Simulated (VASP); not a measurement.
Calculation: PBE GGA, VASP's PBE PAW potentials (set 64) (plane waves; VASP 6.6.1).

Input for VASP

**INCAR**
```
ALGO = Normal
EDIFF = 1E-8
ENCUT = 400
GGA = PE
IBRION = 8
ISIF = 2
ISMEAR = -1
LASPH = T
LCHARG = F
LEPSILON = F
LMAXMIX = 4
LREAL = F
LWAVE = F
NELM = 100
NSW = 1
PREC = Accurate
SIGMA = 0.136
SYSTEM = AlCr2C
```

File POSCAR:
```
AlCr2C
1
    2.7827240000     0.0000000000     0.0000000000
   -1.3913620000     2.4099090000     0.0000000000
    0.0000000000     0.0000000000    12.4123490000
Al Cr C
2 4 2
Direct
  0.6666670000   0.3333330000   0.2500000000
  0.3333330000   0.6666670000   0.7500000000
  0.3333330000   0.6666670000   0.4149400000
  0.6666670000   0.3333330000   0.5850600000
  0.6666670000   0.3333330000   0.9149400000
  0.3333330000   0.6666670000   0.0850600000
  0.0000000000   0.0000000000   0.5000000000
  0.0000000000   0.0000000000   0.0000000000
```

### KPOINTS
```
Automatic
0
Gamma
 9 9 2
```

POTCAR, in this order: Al Cr_pv C (PBE.64 set). Program: vasp_std.

Output of the run:

OSZICAR:
```
...
RMM:  21    -0.756189123262E+00   -0.91974E-08   -0.86589E-07 15759   0.131E-04    0.261E-06
RMM:  22    -0.756189160703E+00   -0.37441E-07   -0.83923E-07 15805   0.128E-04    0.387E-06
RMM:  23    -0.756189178525E+00   -0.17822E-07   -0.75778E-07 15813   0.125E-04    0.363E-06
RMM:  24    -0.756189189563E+00   -0.11038E-07   -0.74419E-07 14921   0.124E-04    0.113E-05
RMM:  25    -0.756189200324E+00   -0.10761E-07   -0.69999E-07 14847   0.122E-04    0.127E-05
RMM:  26    -0.756189211081E+00   -0.10757E-07   -0.68078E-07 15134   0.121E-04    0.149E-05
RMM:  27    -0.756189221764E+00   -0.10683E-07   -0.66950E-07 14435   0.121E-04    0.177E-05
RMM:  28    -0.756189232763E+00   -0.10998E-07   -0.67634E-07 15148   0.120E-04    0.203E-05
RMM:  29    -0.756189241914E+00   -0.91516E-08   -0.64342E-07 14755   0.120E-04    0.223E-05
RMM:  30    -0.756189249944E+00   -0.80303E-08   -0.65144E-07 14436   0.119E-04    0.257E-05
RMM:  31    -0.756189257192E+00   -0.72476E-08   -0.63386E-07 14744   0.119E-04    0.279E-05
RMM:  32    -0.756189263389E+00   -0.61973E-08   -0.62175E-07 14474   0.119E-04    0.312E-05
RMM:  33    -0.756189270309E+00   -0.69195E-08   -0.61867E-07 14637   0.119E-04    0.334E-05
RMM:  34    -0.756189275201E+00   -0.48921E-08   -0.60253E-07 14794   0.119E-04    0.362E-05
RMM:  35    -0.756189281393E+00   -0.61924E-08   -0.59894E-07 14540   0.119E-04    0.385E-05
RMM:  36    -0.756189284423E+00   -0.30292E-08   -0.59044E-07 14527   0.119E-04    0.413E-05
RMM:  37    -0.756189291310E+00   -0.68876E-08   -0.60740E-07 14814   0.119E-04    0.429E-05
 Linear response progress:
  Degree of freedom:   4/  6
       N       E                     dE             d eps       ncg     rms          rms(c)
RMM:   1    -0.775755219707E+00   -0.77576E+00   -0.34080E+01  1799   0.113E+02
RMM:   2    -0.872344346266E+00   -0.96589E-01   -0.15664E-01  2576   0.271E+00    0.403E-01
RMM:   3    -0.877018764142E+00   -0.46744E-02   -0.22804E-02  2801   0.895E-01    0.746E-01
RMM:   4    -0.873350321110E+00    0.36684E-02   -0.10142E-02  2428   0.632E-01    0.287E-01
RMM:   5    -0.874501432933E+00   -0.11511E-02   -0.80222E-03  2725   0.443E-01    0.507E-01
RMM:   6    -0.872300470768E+00    0.22010E-02   -0.39473E-03  2619   0.367E-01    0.878E-02
RMM:   7    -0.872413122063E+00   -0.11265E-03   -0.21926E-03  2772   0.221E-01    0.263E-01
RMM:   8    -0.871688721984E+00    0.72440E-03   -0.85302E-04  2591   0.178E-01    0.463E-02
RMM:   9    -0.871354278521E+00    0.33444E-03   -0.26989E-04  3100   0.619E-02    0.373E-02
RMM:  10    -0.871250722742E+00    0.10356E-03   -0.39646E-05  2681   0.384E-02    0.131E-02
RMM:  11    -0.871230388194E+00    0.20335E-04   -0.64470E-05  3253   0.174E-02    0.559E-03
RMM:  12    -0.871224725438E+00    0.56628E-05   -0.44277E-05  3203   0.753E-03    0.269E-03
RMM:  13    -0.871219965576E+00    0.47599E-05   -0.13148E-05  3325   0.329E-03    0.158E-03
RMM:  14    -0.871221471130E+00   -0.15056E-05   -0.11875E-05  2955   0.236E-03    0.792E-04
RMM:  15    -0.871221153290E+00    0.31784E-06   -0.98919E-06  3537   0.905E-04    0.256E-04
RMM:  16    -0.871221142635E+00    0.10655E-07   -0.83532E-06  3358   0.445E-04    0.122E-04
RMM:  17    -0.871221401224E+00   -0.25859E-06   -0.25586E-06  3567   0.246E-04    0.547E-05
RMM:  18    -0.871221256702E+00    0.14452E-06   -0.27490E-06  3244   0.140E-04    0.262E-05
RMM:  19    -0.871221118837E+00    0.13786E-06   -0.11779E-06  3196   0.910E-05    0.136E-05
RMM:  20    -0.871221125131E+00   -0.62934E-08   -0.70111E-07  3825   0.592E-05    0.727E-06
RMM:  21    -0.871221074434E+00    0.50696E-07   -0.35972E-07  3222   0.441E-05    0.767E-06
RMM:  22    -0.871221070946E+00    0.34885E-08   -0.41656E-07  3110   0.366E-05    0.494E-06
RMM:  23    -0.871221047966E+00    0.22980E-07   -0.20956E-07  3209   0.308E-05    0.422E-06
RMM:  24    -0.871221051437E+00   -0.34706E-08   -0.18135E-07  3098   0.252E-05    0.566E-06
RMM:  25    -0.871221067662E+00   -0.16226E-07   -0.12248E-07  3186   0.237E-05    0.217E-05
RMM:  26    -0.871221057851E+00    0.98109E-08   -0.91951E-08  2993   0.213E-05    0.158E-05
 Linear response progress:
  Degree of freedom:   5/  6
       N       E                     dE             d eps       ncg     rms          rms(c)
RMM:   1    -0.129276197961E+00   -0.12928E+00    0.10749E-02  7025   0.249E+00
RMM:   2    -0.116768273671E+00    0.12508E-01   -0.24967E-02  5788   0.691E-01    0.291E-01
RMM:   3    -0.117483329482E+00   -0.71506E-03   -0.33056E-03  6661   0.218E-01    0.150E-01
RMM:   4    -0.118686159502E+00   -0.12028E-02   -0.11490E-03  5962   0.139E-01    0.261E-02
RMM:   5    -0.118699951599E+00   -0.13792E-04   -0.13007E-04  5860   0.518E-02    0.301E-02
RMM:   6    -0.118681198839E+00    0.18753E-04   -0.16955E-05  5709   0.255E-02    0.127E-02
RMM:   7    -0.118612339213E+00    0.68860E-04   -0.10320E-05  6741   0.147E-02    0.317E-03
RMM:   8    -0.118631611199E+00   -0.19272E-04   -0.21948E-06  7068   0.513E-03    0.213E-03
RMM:   9    -0.118634218208E+00   -0.26070E-05   -0.32239E-07  7675   0.174E-03    0.150E-03
RMM:  10    -0.118631905303E+00    0.23129E-05   -0.27689E-07  5899   0.100E-03    0.476E-04
RMM:  11    -0.118631050185E+00    0.85512E-06   -0.64277E-08  6936   0.520E-04    0.384E-04
RMM:  12    -0.118631337411E+00   -0.28723E-06   -0.14502E-07  8025   0.197E-04    0.272E-04
RMM:  13    -0.118631654560E+00   -0.31715E-06   -0.16139E-07  6409   0.135E-04    0.333E-05
RMM:  14    -0.118631511217E+00    0.14334E-06   -0.11698E-07  7006   0.707E-05    0.664E-05
RMM:  15    -0.118631657811E+00   -0.14659E-06   -0.12197E-07  7483   0.541E-05    0.165E-05
RMM:  16    -0.118631574408E+00    0.83403E-07   -0.97408E-08  7374   0.390E-05    0.105E-05
RMM:  17    -0.118631589337E+00   -0.14929E-07   -0.10695E-07  8293   0.315E-05    0.100E-05
RMM:  18    -0.118631595548E+00   -0.62106E-08   -0.94364E-08  7501   0.297E-05    0.113E-05
 Linear response progress:
  Degree of freedom:   6/  6
       N       E                     dE             d eps       ncg     rms          rms(c)
RMM:   1    -0.148247006966E+00   -0.14825E+00    0.17332E-01  4040   0.253E+00
RMM:   2    -0.144934690148E+00    0.33123E-02   -0.26866E-02  2675   0.777E-01    0.584E-01
RMM:   3    -0.188897093596E+00   -0.43962E-01   -0.17138E-01  3901   0.170E+00    0.253E+00
RMM:   4    -0.144981934569E+00    0.43915E-01   -0.10057E-01  3357   0.138E+00    0.388E-01
RMM:   5    -0.147630534977E+00   -0.26486E-02   -0.18847E-02  2747   0.687E-01    0.735E-01
RMM:   6    -0.144657878533E+00    0.29727E-02   -0.77855E-03  2637   0.435E-01    0.128E-01
RMM:   7    -0.144694643552E+00   -0.36765E-04   -0.20279E-03  2931   0.128E-01    0.744E-02
RMM:   8    -0.144686129643E+00    0.85139E-05   -0.20799E-04  2729   0.518E-02    0.549E-02
RMM:   9    -0.144630607974E+00    0.55522E-04   -0.41509E-05  2476   0.364E-02    0.180E-02
RMM:  10    -0.144599510878E+00    0.31097E-04   -0.29830E-05  2875   0.193E-02    0.898E-03
RMM:  11    -0.144584741132E+00    0.14770E-04   -0.34769E-06  2675   0.101E-02    0.241E-03
RMM:  12    -0.144584957994E+00   -0.21686E-06   -0.30098E-07  3480   0.345E-03    0.131E-03
RMM:  13    -0.144589159916E+00   -0.42019E-05   -0.45800E-07  3128   0.125E-03    0.587E-04
RMM:  14    -0.144589773497E+00   -0.61358E-06   -0.12667E-07  3077   0.694E-04    0.203E-04
RMM:  15    -0.144590198169E+00   -0.42467E-06    0.50015E-08  3207   0.308E-04    0.101E-04
RMM:  16    -0.144590411697E+00   -0.21353E-06    0.20959E-09  3497   0.134E-04    0.738E-05
RMM:  17    -0.144590536210E+00   -0.12451E-06    0.65745E-09  3064   0.587E-05    0.557E-05
RMM:  18    -0.144590433283E+00    0.10293E-06    0.14228E-09  2664   0.587E-05    0.139E-05
RMM:  19    -0.144590437488E+00   -0.42043E-08   -0.28078E-09  3550   0.229E-05    0.117E-05
 Linear response finished
```

File OUTCAR:
```
------------------------ aborting loop because EDIFF is reached ----------------------------------------

   1 f  =   21.956957 THz   137.959628 2PiTHz  732.405239 cm-1    90.806636 meV
             X         Y         Z           dx          dy          dz
      1.391363  0.803302  3.103087     0.000000   -0.000000    0.000000
     -0.000001  1.606607  9.309262     0.000000   -0.000000    0.000000
     -0.000001  1.606607  5.150380     0.159506   -0.000000    0.000000
      1.391363  0.803302  7.261969     0.159506   -0.000000    0.000000
      1.391363  0.803302 11.356555    -0.159506    0.000000   -0.000000
     -0.000001  1.606607  1.055794    -0.159506    0.000000   -0.000000
      0.000000  0.000000  6.206175    -0.670161    0.000000   -0.000000
      0.000000  0.000000  0.000000     0.670161   -0.000000    0.000000

   2 f  =   21.956951 THz   137.959589 2PiTHz  732.405034 cm-1    90.806610 meV
             X         Y         Z           dx          dy          dz
      1.391363  0.803302  3.103087     0.000000    0.000000   -0.000000
     -0.000001  1.606607  9.309262     0.000000    0.000000   -0.000000
     -0.000001  1.606607  5.150380    -0.000000   -0.159506   -0.000000
      1.391363  0.803302  7.261969    -0.000000   -0.159506   -0.000000
      1.391363  0.803302 11.356555     0.000000    0.159506    0.000000
     -0.000001  1.606607  1.055794     0.000000    0.159506    0.000000
      0.000000  0.000000  6.206175     0.000000    0.670161    0.000000
      0.000000  0.000000  0.000000    -0.000000   -0.670161   -0.000000

   3 f  =   21.950563 THz   137.919455 2PiTHz  732.191969 cm-1    90.780193 meV
             X         Y         Z           dx          dy          dz
      1.391363  0.803302  3.103087    -0.000000    0.000000   -0.000000
     -0.000001  1.606607  9.309262    -0.000000    0.000000   -0.000000
     -0.000001  1.606607  5.150380    -0.000000   -0.000000    0.155460
      1.391363  0.803302  7.261969    -0.000000   -0.000000    0.155460
      1.391363  0.803302 11.356555     0.000000    0.000000   -0.155460
     -0.000001  1.606607  1.055794     0.000000    0.000000   -0.155460
      0.000000  0.000000  6.206175     0.000000    0.000000   -0.672060
      0.000000  0.000000  0.000000    -0.000000   -0.000000    0.672060

   4 f  =   21.946571 THz   137.894369 2PiTHz  732.058794 cm-1    90.763682 meV
             X         Y         Z           dx          dy          dz
      1.391363  0.803302  3.103087    -0.000000    0.000000    0.024021
     -0.000001  1.606607  9.309262    -0.000000    0.000000    0.024021
     -0.000001  1.606607  5.150380    -0.000000   -0.000000    0.152741
      1.391363  0.803302  7.261969    -0.000000   -0.000000    0.152741
      1.391363  0.803302 11.356555     0.000000    0.000000    0.152741
     -0.000001  1.606607  1.055794     0.000000    0.000000    0.152741
      0.000000  0.000000  6.206175     0.000000    0.000000   -0.672877
      0.000000  0.000000  0.000000    -0.000000   -0.000000   -0.672877

   5 f  =   21.911723 THz   137.675413 2PiTHz  730.896390 cm-1    90.619562 meV
             X         Y         Z           dx          dy          dz
      1.391363  0.803302  3.103087    -0.006145    0.000000    0.000000
     -0.000001  1.606607  9.309262    -0.006145    0.000000   -0.000000
     -0.000001  1.606607  5.150380    -0.158749    0.000000   -0.000000
      1.391363  0.803302  7.261969    -0.158749    0.000000   -0.000000
      1.391363  0.803302 11.356555    -0.158749    0.000000    0.000000
     -0.000001  1.606607  1.055794    -0.158749    0.000000    0.000000
      0.000000  0.000000  6.206175     0.670492   -0.000000    0.000000
      0.000000  0.000000  0.000000     0.670492   -0.000000   -0.000000

   6 f  =   21.911716 THz   137.675375 2PiTHz  730.896185 cm-1    90.619537 meV
             X         Y         Z           dx          dy          dz
      1.391363  0.803302  3.103087     0.000000    0.006145   -0.000000
     -0.000001  1.606607  9.309262     0.000000    0.006145   -0.000000
     -0.000001  1.606607  5.150380     0.000000    0.158749   -0.000000
      1.391363  0.803302  7.261969     0.000000    0.158749   -0.000000
      1.391363  0.803302 11.356555     0.000000    0.158749   -0.000000
     -0.000001  1.606607  1.055794     0.000000    0.158749   -0.000000
      0.000000  0.000000  6.206175    -0.000000   -0.670492    0.000000
      0.000000  0.000000  0.000000    -0.000000   -0.670492    0.000000

   7 f  =   12.619054 THz    79.287857 2PiTHz  420.926347 cm-1    52.188192 meV
             X         Y         Z           dx          dy          dz
      1.391363  0.803302  3.103087     0.000000   -0.000000    0.445826
     -0.000001  1.606607  9.309262     0.000000   -0.000000   -0.445826
     -0.000001  1.606607  5.150380     0.000000   -0.000000   -0.388098
      1.391363  0.803302  7.261969    -0.000000    0.000000    0.388098
      1.391363  0.803302 11.356555     0.000000    0.000000    0.388098
     -0.000001  1.606607  1.055794     0.000000   -0.000000   -0.388098
      0.000000  0.000000  6.206175    -0.000000    0.000000   -0.000000
      0.000000  0.000000  0.000000    -0.000000    0.000000    0.000000

   8 f  =   11.543239 THz    72.528308 2PiTHz  385.040998 cm-1    47.738978 meV
             X         Y         Z           dx          dy          dz
      1.391363  0.803302  3.103087     0.000000    0.000000   -0.636458
     -0.000001  1.606607  9.309262     0.000000    0.000000   -0.636458
     -0.000001  1.606607  5.150380     0.000000    0.000000    0.211591
      1.391363  0.803302  7.261969    -0.000000   -0.000000    0.211591
      1.391363  0.803302 11.356555    -0.000000    0.000000    0.211591
     -0.000001  1.606607  1.055794    -0.000000    0.000000    0.211591
      0.000000  0.000000  6.206175    -0.000000   -0.000000    0.073341
      0.000000  0.000000  0.000000     0.000000   -0.000000    0.073341

   9 f  =   11.527774 THz    72.431143 2PiTHz  384.525165 cm-1    47.675023 meV
             X         Y         Z           dx          dy          dz
      1.391363  0.803302  3.103087    -0.000000    0.000000   -0.000000
     -0.000001  1.606607  9.309262    -0.000000    0.000000   -0.000000
     -0.000001  1.606607  5.150380    -0.000000    0.000000   -0.500000
      1.391363  0.803302  7.261969     0.000000   -0.000000    0.500000
      1.391363  0.803302 11.356555    -0.000000   -0.000000   -0.500000
     -0.000001  1.606607  1.055794     0.000000    0.000000    0.500000
      0.000000  0.000000  6.206175    -0.000000    0.000000    0.000000
      0.000000  0.000000  0.000000     0.000000   -0.000000    0.000000

  10 f  =    8.722067 THz    54.802362 2PiTHz  290.936830 cm-1    36.071553 meV
             X         Y         Z           dx          dy          dz
      1.391363  0.803302  3.103087    -0.194970   -0.000000    0.000000
     -0.000001  1.606607  9.309262     0.194970    0.000000   -0.000000
     -0.000001  1.606607  5.150380     0.480618    0.000000    0.000000
      1.391363  0.803302  7.261969    -0.480618   -0.000000   -0.000000
      1.391363  0.803302 11.356555    -0.480618   -0.000000   -0.000000
     -0.000001  1.606607  1.055794     0.480618    0.000000    0.000000
      0.000000  0.000000  6.206175    -0.000000   -0.000000   -0.000000
...
```
(Selected blocks of OUTCAR.)

The structure comes from a computed database's AlCr2C entry; how it stands against other phases isn't given here. Neither the cell nor the atoms were relaxed at this level: the cell is compressed, under about 15 GPa, and the forces on the Cr atoms are 0.58 eV/Å, so these frequencies are not those of the crystal at equilibrium. The run is one of a series of settings (EDIFF = 1E-8, IBRION = 8, LEPSILON = .FALSE., NSW = 1 against the base run), some of them coarse on purpose. The run is not spin-polarised, so no magnetic state was tried.
